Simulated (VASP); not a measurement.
Calculation: PBEsol GGA, VASP's PBE PAW potentials (set 64) (plane waves; VASP 6.6.1).

Input for VASP

### INCAR
```
ALGO=Normal
EDIFF=1E-7
ENCUT=400
GGA=PS
ICHARG=11
ISMEAR=0
LASPH=.True.
LCHARG=.False.
LMAXMIX=4
LORBIT=11
LREAL=.False.
LWAVE=.False.
NELM=100
PREC=Accurate
SIGMA=0.05
SYSTEM=SnS2
```

KPOINTS:
```
k-points along high-symmetry lines
10
Line-mode
Reciprocal
  0.000000   0.000000   0.000000 ! GAMMA
  0.500000   0.000000   0.000000 ! M

  0.500000   0.000000   0.000000 ! M
  0.333333   0.333333   0.000000 ! K

  0.333333   0.333333   0.000000 ! K
  0.000000   0.000000   0.000000 ! GAMMA

  0.000000   0.000000   0.000000 ! GAMMA
  0.000000   0.000000   0.500000 ! A

  0.000000   0.000000   0.500000 ! A
  0.500000   0.000000   0.500000 ! L

  0.500000   0.000000   0.500000 ! L
  0.333333   0.333333   0.500000 ! H

  0.333333   0.333333   0.500000 ! H
  0.000000   0.000000   0.500000 ! A

  0.500000   0.000000   0.500000 ! L
  0.500000   0.000000   0.000000 ! M

  0.333333   0.333333   0.500000 ! H
  0.333333   0.333333   0.000000 ! K
```

POSCAR:
```
SnS2
1
    3.6495084630     0.0000000000     0.0000000000
   -1.8247542315     3.1605665701     0.0000000000
    0.0000000000     0.0000000000    12.0728592948
Sn S
2 4
Direct
  0.3333330000   0.6666670000   0.6250193477
  0.6666670000   0.3333330000   0.1250193477
  0.6666670000   0.3333330000   0.7471690451
  0.3333330000   0.6666670000   0.2471690451
  0.0000000000   0.0000000000   0.0028116072
  0.0000000000   0.0000000000   0.5028116072
```

POTCAR, in this order: Sn_d S (PBE.64 set). Program: vasp_std. Read from the step before: CHGCAR.

What VASP printed:

### OSZICAR
```
       N       E                     dE             d eps       ncg     rms          rms(c)
DAV:   1     0.476307489035E+03    0.47631E+03   -0.21344E+04  5763   0.175E+03
DAV:   2     0.448811570994E+02   -0.43143E+03   -0.42179E+03  5863   0.487E+02
DAV:   3    -0.230766461393E+02   -0.67958E+02   -0.66353E+02  6857   0.168E+02
DAV:   4    -0.264638982442E+02   -0.33873E+01   -0.33634E+01  6769   0.406E+01
DAV:   5    -0.265764827658E+02   -0.11258E+00   -0.11251E+00  7777   0.742E+00
DAV:   6    -0.265791847420E+02   -0.27020E-02   -0.27016E-02  7407   0.103E+00
DAV:   7    -0.265793151224E+02   -0.13038E-03   -0.13038E-03  8347   0.197E-01
DAV:   8    -0.265793167227E+02   -0.16003E-05   -0.16002E-05  7407   0.200E-02
DAV:   9    -0.265793167775E+02   -0.54805E-07   -0.54688E-07  6006   0.371E-03
   1 F= -.26579317E+02 E0= -.26579317E+02  d E =-.892025E-11
```

OUTCAR:
```
 val. band max:        4.2445803907   @ k =   0.1111   0.1111   0.0000

 cond. band min:       5.4945031772   @ k =   0.5000   0.0000   0.0000



 k-point     1 :       0.0000    0.0000    0.0000
  band No.  band energies     occupation
      1     -16.5053      2.00000
      2     -16.5053      2.00000
      3     -16.5053      2.00000
      4     -16.5053      2.00000
      5     -16.4619      2.00000
      6     -16.4618      2.00000
      7     -16.4338      2.00000
      8     -16.4338      2.00000
      9     -16.4338      2.00000
     10     -16.4338      2.00000
     11      -9.4388      2.00000
     12      -9.3054      2.00000
     13      -7.7141      2.00000
     14      -7.4212      2.00000
     15      -1.2733      2.00000
     16      -0.3733      2.00000
     17       2.4740      2.00000
     18       3.6303      2.00000
     19       3.6304      2.00000
     20       3.7189      2.00000
     21       3.7189      2.00000
     22       4.0170      2.00000
     23       4.0170      2.00000
     24       4.1212      2.00000
     25       4.1212      2.00000
     26       4.1901      2.00000
     27       6.1982      0.00000
     28       7.3136      0.00000
     29       7.8642      0.00000
     30       7.9700      0.00000
     31       9.5404      0.00000

 k-point     2 :       0.0556    0.0000    0.0000
  band No.  band energies     occupation
      1     -16.5072      2.00000
      2     -16.5072      2.00000
      3     -16.5033      2.00000
      4     -16.5033      2.00000
      5     -16.4604      2.00000
      6     -16.4603      2.00000
      7     -16.4352      2.00000
      8     -16.4352      2.00000
      9     -16.4337      2.00000
     10     -16.4337      2.00000
     11      -9.4038      2.00000
     12      -9.2706      2.00000
     13      -7.6868      2.00000
     14      -7.3959      2.00000
     15      -1.2634      2.00000
     16      -0.3997      2.00000
     17       2.4896      2.00000
     18       3.3633      2.00000
...
```

The density is held fixed in this step, so its total energy and stress have no physical meaning. Without a dispersion term in the relaxation, distances and binding between the weakly bound layers, chains or molecules are unreliable, and so is what depends on them. Unless said otherwise, spin-orbit coupling is left out, though it shifts the bands of the heavy elements here.

The structure comes from a computed database's SnS2 entry (P6_3mc); how it stands against other phases isn't given here. It was relaxed first.
